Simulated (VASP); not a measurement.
Runs of VASP 6.6.1 on AcP. The structure is cubic, space group F-43m (No. 216). Conventional cell: a = 7.260 Å, b = 7.260 Å, c = 7.260 Å, α = 90.00°, β = 90.00°, γ = 90.00°. Ac (site symmetry -43m) is surrounded by 4 P at 3.14 Å. Around P (site symmetry -43m) lie 4 Ac at 3.14 Å. The cell comes from a database or a generator and needn't be the stable form of this composition.

```tsv
cell	k mesh	gap on the mesh (eV)	pressure (GPa)
F-43m, 47.82 Å³/atom	4 × 4 × 4	1.06	(a)
F-43m, 39.0 Å³/atom	6 × 6 × 6	1.20	0.1
F-43m, 39.07 Å³/atom	6 × 6 × 6	1.20	0.0
F-43m, 38.29 Å³/atom	6 × 6 × 6	(b)	1.0
```

Alike in all rows: task single point; level PBEsol; potentials or basis VASP PAW PBE potentials, release 64 (Ac, P); no spin polarisation; cutoff (eV) 520; smearing gaussian 0.05 eV.

Fill in the values left out.

(a) -6.2; (b) 1.21.

Caveats: the PAW data sets were made with another functional, which shifts forces and pressure a little; spin-orbit coupling is left out, which moves the levels of the heavy elements.

A k mesh can miss the band edges, and the runs leave out spin-orbit coupling on Ac.

Cost: 4 timed runs behind this (PBEsol single point; inputs of 2 atoms) took 46 to 58 s of wall time each, on one MPI rank of AMD EPYC 7R43 (Zen 3). Launch command: `mpirun -np 1 vasp_std > vasp.out`. The hosts were shared with other jobs.
